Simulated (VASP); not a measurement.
# A VASP study of HfTiSi2 (PBE + D4): structure first, properties next, part 2 of 5

Wanted: the relaxed cell of HfTiSi2 and its properties. The cell is invented: it takes the structure of a Materials Project entry for ZrTiC2 (space group 166 there), with some of its atoms replaced by other elements, volume scaled by an estimate. It may not be a known or stable phase. The atoms of the start are displaced at random from the sites of a R-3m cell.

VASP 6.6.1; PBE with D4; plane waves and PAW (Hf_pv, Ti_sv, Si); invented cell.

So far. Step 3 (Full relaxation (PBE + D4)): It ends with a largest force of 0.005 eV/Å and a pressure of 0.01 GPa.

## 4. Density, ELF and potential (PBE + D4)

A single point on the relaxed cell gives a clean self-consistent state, with density, ELF and potential written out.

INCAR

```
SYSTEM = HfTiSi2
PREC = Accurate
ENCUT = 400
EDIFF = 1E-06
NELM = 100
ISMEAR = 0
SIGMA = 0.05
LREAL = .FALSE.
ALGO = Normal
GGA = PE
IVDW = 13
NBANDS = 21
LORBIT = 11
LWAVE = .FALSE.
LCHARG = .TRUE.
ISIF = 2
LELF = .TRUE.
LVHAR = .TRUE.
```

POSCAR

```
HfTiSi2
1.0
    1.8708565400      1.0801395300      5.7321367700
   -1.8708565400      1.0801395300      5.7321367700
    0.0000000000     -2.1602790500      5.7321367700
Hf Ti Si
1 1 2
Direct
    0.5000000000      0.5000000000      0.5000000000
    0.0000000000      0.0000000000      0.0000000000
    0.7437838740      0.7437838740      0.7437838740
    0.2562161260      0.2562161260      0.2562161260
```

KPOINTS

```
Automatic mesh
0
Gamma
8 8 8
0 0 0
```

The projector-augmented-wave data sets are Hf_pv, Ti_sv and Si (PBE family, release 64).

The cell reached was symmetrised within 0.01 Å before this step, which raises the operations from 1 to 12, which the run then keeps.

On the command line:

```
mpirun -np 2 vasp_std
```

What it wrote:

```text
[banner, memory and clock lines left out]
running    2 mpi-ranks, on    1 nodes
 distrk:  each k-point on    2 cores,    1 groups
 distr:  one band on    1 cores,    2 groups

 POSCAR found type information on POSCAR HfTiSi
 POSCAR found :  3 types and       4 ions
 LDA part: xc-table for (Slater+PW92), standard interpolation
|                                                                             |
|           W    W    AA    RRRRR   N    N  II  N    N   GGGG   !!!           |
|           W    W   A  A   R    R  NN   N  II  NN   N  G    G  !!!           |
|           W    W  A    A  R    R  N N  N  II  N N  N  G       !!!           |
|           W WW W  AAAAAA  RRRRR   N  N N  II  N  N N  G  GGG   !            |
|           WW  WW  A    A  R   R   N   NN  II  N   NN  G    G                |
|           W    W  A    A  R    R  N    N  II  N    N   GGGG   !!!           |
|                                                                             |
|     The number of bands has been changed from the values supplied in        |
|     The orbitals not found in the WAVECAR file will be initialized with     |
|     random numbers, which is usually adequate. For correlated               |
|     calculations, however, you should redo the groundstate calculation.     |
|     I found NBANDS = 21. Now, NBANDS = 22.                                  |
|                                                                             |

 POSCAR, INCAR and KPOINTS ok, starting setup
 FFT: planning ... GRIDC
 FFT: planning ... GRID_SOFT
 FFT: planning ... GRID
 WAVECAR not read
 entering main loop
       N       E                     dE             d eps       ncg     rms          rms(c)
DAV:   1     0.179825069005E+03    0.17983E+03   -0.12517E+04  2860   0.112E+03
DAV:   2    -0.198153793074E+02   -0.19964E+03   -0.19139E+03  3010   0.326E+02
DAV:   3    -0.336074619231E+02   -0.13792E+02   -0.13372E+02  4408   0.755E+01
DAV:   4    -0.340230551527E+02   -0.41559E+00   -0.41398E+00  3766   0.120E+01
DAV:   5    -0.340357131901E+02   -0.12658E-01   -0.12654E-01  4146   0.207E+00    0.502E+01
DAV:   6    -0.315006252223E+02    0.25351E+01   -0.20511E+01  3774   0.352E+01    0.210E+01
DAV:   7    -0.328396292536E+02   -0.13390E+01   -0.28495E+01  3986   0.424E+01    0.251E+01
DAV:   8    -0.309958157056E+02    0.18438E+01   -0.39217E+00  3786   0.127E+01    0.112E+01
DAV:   9    -0.305628459125E+02    0.43297E+00   -0.17439E+00  4000   0.999E+00    0.154E+00
DAV:  10    -0.305668903593E+02   -0.40444E-02   -0.13397E-01  3496   0.246E+00    0.711E-01
DAV:  11    -0.305680094821E+02   -0.11191E-02   -0.27798E-02  3938   0.139E+00    0.604E-01
DAV:  12    -0.305659201109E+02    0.20894E-02   -0.67705E-03  3764   0.733E-01    0.134E-01
DAV:  13    -0.305659190992E+02    0.10117E-05   -0.37059E-04  3708   0.127E-01    0.254E-02
DAV:  14    -0.305659196691E+02   -0.56989E-06   -0.17958E-05  3608   0.244E-02    0.149E-02
DAV:  15    -0.305659197515E+02   -0.82430E-07   -0.90926E-07  2640   0.589E-03
   1 F= -.31799846E+02 E0= -.31799373E+02  d E =-.946132E-03
```

Run time: 93 s. Hardware: 2 MPI ranks of AMD EPYC 7R43, shared host; peak memory 0.35 GiB; 3.1 min of CPU time.

Parts of OUTCAR (step 4):

```text
  LATTYP: Found a trigonal (rhomboedric) cell.
 ALAT       =     6.1256997598
 COS(alpha) =     0.8134481523

 Subroutine GETGRP returns: Found 12 space group operations
 (whereof 12 operations were pure point group operations)

The static configuration has the point symmetry D_3d.

 Found     65 irreducible k-points:

   k-points           NKPTS =     65   k-points in BZ     NKDIM =     65   number of bands    NBANDS=     22

   ENCUT  =  400.0 eV  29.40 Ry    5.42 a.u.   9.99  9.99  9.99*2*pi/ulx,y,z

   NELECT =      30.0000    total number of electrons

 E-fermi :   7.3274

 k-point     1 :       0.0000    0.0000    0.0000
  band No.  band energies     occupation
    ...
     10       2.0349      2.00000
     11       5.0731      2.00000
     12       5.0731      2.00000
     13       7.1894      1.99990
     14       7.1894      1.99990
     15       7.7829      0.00000
     16       7.9971      0.00000
     17       7.9971      0.00000
     18      10.0115      0.00000
     19      10.0115      0.00000
    ...

 k-point     2 :       0.1250    0.0000    0.0000
  band No.  band energies     occupation
    ...
     11       4.9415      2.00000
     12       5.1832      2.00000
     13       6.7345      2.00000
     14       7.0204      2.00000
     15       7.1235      2.00000
     16       7.8357      0.00000
     17       8.0445      0.00000
     18       9.5982      0.00000
     19       9.6635      0.00000
     20      10.2517      0.00000
    ...

  DFT-D4 for vdW energy calculation

  Edisp (eV):   -1.23393

  Total       0.01409     0.01409    -0.00826     0.00000    -0.00000     0.00000
  in kB       0.32486     0.32486    -0.19052     0.00000    -0.00000     0.00000
  external pressure =        0.15 kB  Pullay stress =        0.00 kB

  energy-cutoff  :      400.00
  volume of cell :       69.50
      direct lattice vectors                 reciprocal lattice vectors
     1.870856540  1.080139530  5.732136770     0.267257264  0.154301053  0.058151671
    -1.870856540  1.080139530  5.732136770    -0.267257264  0.154301053  0.058151671
     0.000000000 -2.160279050  5.732136770     0.000000000 -0.308602107  0.058151671

 POSITION                                       TOTAL-FORCE (eV/Angst)
 -----------------------------------------------------------------------------------
      0.00000      0.00000      8.59821         0.000000      0.000000     -0.000000
      0.00000      0.00000      0.00000         0.000000     -0.000000     -0.000000
      0.00000      0.00000     12.79041         0.000000     -0.000000     -0.003927
      0.00000      0.00000      4.40600         0.000000      0.000000      0.003927
 -----------------------------------------------------------------------------------
    total drift:                                0.000000      0.000000     -0.000000

  FREE ENERGIE OF THE ION-ELECTRON SYSTEM (eV)
  ---------------------------------------------------
  free  energy   TOTEN  =       -31.7998459927 eV

  energy  without entropy=      -31.7988998603  energy(sigma->0) =      -31.79937293

[... 2 parts as in an earlier step ...]

[... 7 further parts left out ...]
```

Numbers from this step:

| Property | Result |
| --- | --- |
| SCF cycles | 15 |
| bands | 22 |
| irreducible k-points | 65 |
| symmetry operations | 12 |
| Fermi energy | 7.327 eV |
| pressure | 0.01531 GPa |

Valence electrons inside each PAW sphere by angular momentum. Sphere charges, by row:

```
atom  s (e)  p (e)  d (e)  tot (e)
 Hf1  0.292   6.41  1.684    8.386
 Ti2  2.169  6.132  2.002     10.3
 Si3  0.797  0.975      0    1.772
 Si4  0.797  0.975      0    1.772
```

Valence density in the ac plane at fractional y = 0.000, with atoms of Ti within 0.2 Å of it. It is the smooth field of the valence electrons, not physical close to the nuclei.

Ten steps, logarithmic in the rise over the least value, from '0' (0 e/Å³) to '9' (12 e/Å³), each cell a mean:
```
99731111100000147
78852111110000003
35663222221000000
12343212222110000
01122111222211000
01121111222221100
01122111122222110
01122211111222210
00122222111122211
00112222211112211
00011222221112111
00001122221123321
10000012222124552
31000001122124776
74100000111113689
98410000000001379
```
Columns run along a (6.1 Å), rows up along c (6.1 Å). Atoms in or near the plane, at fractional coordinates: Ti at (0.00, 0.00).

ELF in the ac plane at fractional y = 0.000, with atoms of Ti within 0.2 Å of it. It is the smooth field of the valence electrons, not physical close to the nuclei.

Ten even steps from '_' (0.09) to '@' (0.94), each cell a mean:
```
@@@@++....++**++==--------::__..++
++%%##--..==####**++--::::::..____
__--==--..::**######++--........__
....::::..__==##%%####**--....::::
====--..____::**%%%%####**--::::--
++****++--....==##########**==::--
==**######++----++##########**==--
--++####%%####++==++####%%%%##++--
----++##########++====**##%%##**++
--::--**##########++::::==**####**
==::::--**######%%##--____::==++++
--::....--**####%%##**..__....::--
__........--++####%%##--..::----..
..__......::--++**####++::::++**==
++..__..::::::--==******--..==%%@@
@@**..__::====----====++==....++@@
```
Columns run along a (6.1 Å), rows up along c (6.1 Å). Atoms in or near the plane, at fractional coordinates: Ti at (0.00, 0.00).

Electrostatic potential energy in the ac plane at fractional y = 0.000, with atoms of Ti within 0.2 Å of it. With pseudopotentials it is smooth inside the atoms' cores, unlike the true potential.

Ten even steps from '0' (-57 eV) to '9' (3 eV), each cell a mean:
```
00269999999999961
20038999999999996
74236898899999999
98656898888999999
99988899877899999
99999999987789999
99988999998778999
99988899999888999
99988789999988899
99998778999999999
99999877899988999
99999988889987789
99999998889975357
69999999999985102
15899999999997300
01699999999999610
```
Columns run along a (6.1 Å; values clipped at the 3rd and 97th percentile), rows up along c (6.1 Å). Atoms in or near the plane, at fractional coordinates: Ti at (0.00, 0.00).

In this run the pressure is 0.02 GPa, small enough to go on.

## 5. Bands along the symmetry lines (PBE + D4)

The mesh alone shows little of the dispersion and can miss band extrema, so KPOINTS_OPT adds a path through the symmetry points after the self-consistent cycle.

INCAR

```
SYSTEM = HfTiSi2
PREC = Accurate
ENCUT = 400
EDIFF = 1E-06
NELM = 100
ISMEAR = 0
SIGMA = 0.05
LREAL = .FALSE.
ALGO = Normal
GGA = PE
IVDW = 13
NBANDS = 29
LORBIT = 11
LWAVE = .FALSE.
LCHARG = .FALSE.
KPAR = 2
```

POSCAR is that of step 4.

KPOINTS is that of step 4.

KPOINTS_OPT

```
Line mode
16
Line-mode
Reciprocal
  0.00000000   0.00000000   0.00000000 GAMMA
  0.50000000   0.00000000   0.00000000 L

  0.50000000   0.00000000   0.00000000 L
  0.50000000   0.19033869  -0.19033869 B1

  0.80966131   0.50000000   0.19033869 B
  0.50000000   0.50000000   0.50000000 Z

  0.50000000   0.50000000   0.50000000 Z
  0.00000000   0.00000000   0.00000000 GAMMA

  0.00000000   0.00000000   0.00000000 GAMMA
  0.34516934   0.00000000  -0.34516934 X

  0.65483066   0.34516934   0.00000000 Q
  0.50000000   0.50000000   0.00000000 F

  0.50000000   0.50000000   0.00000000 F
  0.65483066   0.65483066   0.19033869 P1

  0.65483066   0.65483066   0.19033869 P1
  0.50000000   0.50000000   0.50000000 Z

  0.50000000   0.00000000   0.00000000 L
  0.80966131   0.34516934   0.34516934 P
```

On the command line:

```
mpirun -np 2 vasp_std
```

What it wrote:

```text
[... set-up lines as in an earlier step ...]
 entering main loop
       N       E                     dE             d eps       ncg     rms          rms(c)
DAV:   1     0.183011391199E+03    0.18301E+03   -0.11845E+04  3770   0.857E+02
DAV:   2    -0.205824975984E+02   -0.20359E+03   -0.19107E+03  3923   0.263E+02
DAV:   3    -0.335789424166E+02   -0.12996E+02   -0.12639E+02  5172   0.625E+01
DAV:   4    -0.340223137173E+02   -0.44337E+00   -0.44127E+00  4762   0.105E+01
DAV:   5    -0.340354631963E+02   -0.13149E-01   -0.13147E-01  4941   0.172E+00    0.502E+01
DAV:   6    -0.315467601817E+02    0.24887E+01   -0.81015E+00  4559   0.267E+01    0.217E+01
DAV:   7    -0.330185170463E+02   -0.14718E+01   -0.14670E+01  4803   0.321E+01    0.279E+01
DAV:   8    -0.308451445163E+02    0.21734E+01   -0.18641E+00  4695   0.101E+01    0.845E+00
DAV:   9    -0.305642768316E+02    0.28087E+00   -0.52969E-01  5174   0.627E+00    0.120E+00
DAV:  10    -0.305654695589E+02   -0.11927E-02   -0.72115E-02  4240   0.151E+00    0.598E-01
DAV:  11    -0.305657660262E+02   -0.29647E-03   -0.18598E-03  4802   0.230E-01    0.259E-01
DAV:  12    -0.305659839112E+02   -0.21788E-03   -0.66861E-04  4291   0.175E-01    0.115E-01
DAV:  13    -0.305659169027E+02    0.67008E-04   -0.10690E-04  4570   0.977E-02    0.323E-02
DAV:  14    -0.305659218979E+02   -0.49952E-05   -0.24041E-05  4472   0.366E-02    0.214E-02
DAV:  15    -0.305659199372E+02    0.19607E-05   -0.36179E-06  4338   0.165E-02    0.610E-03
DAV:  16    -0.305659197819E+02    0.15530E-06   -0.19294E-06  3754   0.120E-02
   1 F= -.31799846E+02 E0= -.31799373E+02  d E =-.946577E-03
 Start KPOINTS_OPT (optional k-point list driver)
k-point batch [1-65\144]
       N       E                     dE             ncg
DAV:   1    -0.747673489924E+04   -0.41616E+05     3778
DAV:   2    -0.207530934527E+05   -0.13276E+05     3926
DAV:   3    -0.216408305666E+05   -0.88774E+03     5058
DAV:   4    -0.216730775440E+05   -0.32247E+02     4650
DAV:   5    -0.216739611602E+05   -0.88362E+00     4877
DAV:   6    -0.216739890611E+05   -0.27901E-01     4784
DAV:   7    -0.216739901514E+05   -0.10904E-02     4959
DAV:   8    -0.216739902021E+05   -0.50611E-04     3874
DAV:   9    -0.216739902046E+05   -0.25836E-05     2938
DAV:  10    -0.216739902048E+05   -0.19155E-06     2795
[...]
k-point batch [131-144\144]
       N       E                     dE             ncg
DAV:   1     0.396249586784E+05   -0.14360E+05      812
DAV:   2     0.367572564029E+05   -0.28677E+04      853
DAV:   3     0.365874897663E+05   -0.16977E+03     1049
DAV:   4     0.365815670228E+05   -0.59227E+01      973
DAV:   5     0.365813839905E+05   -0.18303E+00      994
DAV:   6     0.365813775026E+05   -0.64879E-02      988
DAV:   7     0.365813772297E+05   -0.27287E-03     1008
DAV:   8     0.365813772162E+05   -0.13521E-04      831
DAV:   9     0.365813772155E+05   -0.68799E-06      670
```

Wall time 4.1 min (2 MPI ranks); peak memory 0.55 GiB.

From OUTCAR (step 5):

```text
The static configuration has the point symmetry D_3d.

 Found     65 irreducible k-points:

   k-points           NKPTS =     65   k-points in BZ     NKDIM =     65   number of bands    NBANDS=     29

   NELECT =      30.0000    total number of electrons

 E-fermi :   7.3274

 k-point     1 :       0.0000    0.0000    0.0000
  band No.  band energies     occupation
    ...
     10       2.0349      2.00000
     11       5.0731      2.00000
     12       5.0731      2.00000
     13       7.1894      1.99990
     14       7.1894      1.99990
     15       7.7828      0.00000
     16       7.9970      0.00000
     17       7.9970      0.00000
     18      10.0116      0.00000
     19      10.0116      0.00000
    ...

 k-point     2 :       0.1250    0.0000    0.0000
  band No.  band energies     occupation
    ...
     11       4.9415      2.00000
     12       5.1832      2.00000
     13       6.7344      2.00000
     14       7.0203      2.00000
     15       7.1235      2.00000
     16       7.8357      0.00000
     17       8.0445      0.00000
     18       9.5982      0.00000
     19       9.6634      0.00000
     20      10.2517      0.00000
    ...

  DFT-D4 for vdW energy calculation

  Edisp (eV):   -1.23393

  Total       0.01374     0.01374    -0.00784     0.00000    -0.00000     0.00000
  in kB       0.31670     0.31670    -0.18082     0.00000    -0.00000     0.00000
  external pressure =        0.15 kB  Pullay stress =        0.00 kB

 POSITION                                       TOTAL-FORCE (eV/Angst)
 -----------------------------------------------------------------------------------
      0.00000      0.00000      8.59821         0.000000      0.000000      0.000000
      0.00000      0.00000      0.00000         0.000000      0.000000      0.000000
      0.00000      0.00000     12.79041         0.000000     -0.000000     -0.004199
      0.00000      0.00000      4.40600         0.000000      0.000000      0.004199
 -----------------------------------------------------------------------------------
    total drift:                                0.000000      0.000000     -0.000000

  FREE ENERGIE OF THE ION-ELECTRON SYSTEM (eV)
  ---------------------------------------------------
  free  energy   TOTEN  =       -31.7998460231 eV

  energy  without entropy=      -31.7988994461  energy(sigma->0) =      -31.79937273

[... 8 parts as in an earlier step ...]

[... 5 further parts left out ...]
```

Spin-orbit coupling is off here; with elements this heavy it splits and shifts levels by tenths of an eV or more.

This step gave:

```yaml
scf_cycles: 16
bands: 29
pressure: 0.01509 GPa
```

Electronic bands along the path, in eV, zero at the Fermi level; # counts the bands kept:

```
          point     #5     #6     #7     #8    #9   #10   #11   #12
              Γ  -2.25  -0.14  -0.14   0.46  0.67  0.67  2.68  2.68
0.53 of the way  -2.07  -1.84  -1.28  -0.79  0.68  1.13  1.87  2.25
              L  -2.74  -2.17  -1.48  -1.27  1.07  1.38  1.51  1.75
0.53 of the way  -2.77  -2.76  -1.65  -1.45  1.28  1.59  1.82  2.09
             B1  -2.90  -2.65  -1.27  -1.17  0.77  1.28  1.72  2.61
      jump to B  -2.90  -2.65  -1.27  -1.17  0.77  1.28  1.72  2.61
0.47 of the way  -2.05  -1.80  -1.08  -0.93  0.41  0.78  1.77  2.05
              Z  -1.49  -1.49  -1.14  -1.14  0.59  0.59  1.45  1.45
0.47 of the way  -1.99  -0.36  -0.36  -0.26  0.26  0.26  2.06  2.06
              Γ  -2.25  -0.14  -0.14   0.46  0.67  0.67  2.68  2.68
0.47 of the way  -2.10  -1.91  -1.61  -0.98  0.76  1.35  2.12  2.15
              X  -3.07  -2.58  -1.49  -1.06  0.74  1.44  1.75  2.44
      jump to Q  -3.07  -2.58  -1.49  -1.06  0.74  1.44  1.75  2.44
0.47 of the way  -2.64  -2.24  -1.45  -0.33  0.04  1.60  1.61  2.81
              F  -2.02  -1.87  -1.55  -0.08  0.70  1.25  1.69  2.01
0.53 of the way  -2.01  -1.87  -1.60  -0.14  0.65  1.27  1.70  2.06
             P1  -1.97  -1.89  -1.72  -0.27  0.57  1.29  1.72  2.18
0.53 of the way  -1.67  -1.63  -1.35  -0.76  0.22  0.86  1.54  1.90
              Z  -1.49  -1.49  -1.14  -1.14  0.59  0.59  1.45  1.45
      jump to L  -2.74  -2.17  -1.48  -1.27  1.07  1.38  1.51  1.75
0.47 of the way  -2.38  -2.06  -1.75  -0.87  0.68  1.47  1.70  2.00
              P  -1.97  -1.89  -1.72  -0.27  0.57  1.29  1.72  2.18
```

Of the projections kept (Hf, Ti, Si), the largest for each band there; the rest of the weight can lie on other orbitals:

```
point       #5       #6       #7       #8       #9      #10      #11      #12
    Γ  Ti 0.41  Ti 0.67  Ti 0.67  Ti 0.66  Ti 0.55  Ti 0.55  Si 0.85  Si 0.85
    L  Hf 0.55  Ti 0.51  Hf 0.54  Ti 0.65  Ti 0.83  Hf 0.80  Ti 0.99  Ti 0.98
   B1  Si 0.39  Hf 0.50  Hf 0.34  Ti 0.47  Ti 0.86  Ti 0.60  Ti 0.91  Ti 0.57
    B  Si 0.39  Hf 0.50  Hf 0.34  Ti 0.47  Ti 0.86  Ti 0.60  Ti 0.91  Ti 0.57
    Z  Ti 0.75  Ti 0.75  Hf 0.71  Hf 0.71  Ti 0.99  Ti 0.99  Hf 0.98  Hf 0.98
    Γ  Ti 0.41  Ti 0.67  Ti 0.67  Ti 0.66  Ti 0.55  Ti 0.55  Si 0.85  Si 0.85
```

There is no gap at this level.

[end of part 2 of 5]

[Lines on the potential files, build, host, timing and source positions are cut from VASP's logs without a mark.]

[Logs are printed without paths, hosts, clocks, repeated set-up lines and the standing remarks that a program may print on its own settings, such as how far it seeks lower states.]

[Hosts, paths, dates, database ids (printed as entryN), source tags and the programs' standing remarks are cut or masked in the printed files.]

[A measured line is paired with the nearest computed mode of its activity, which favours agreement.]

[In band tables of VASP the shares of atoms and orbitals are scaled to a sum of 1 inside the atoms' spheres.]
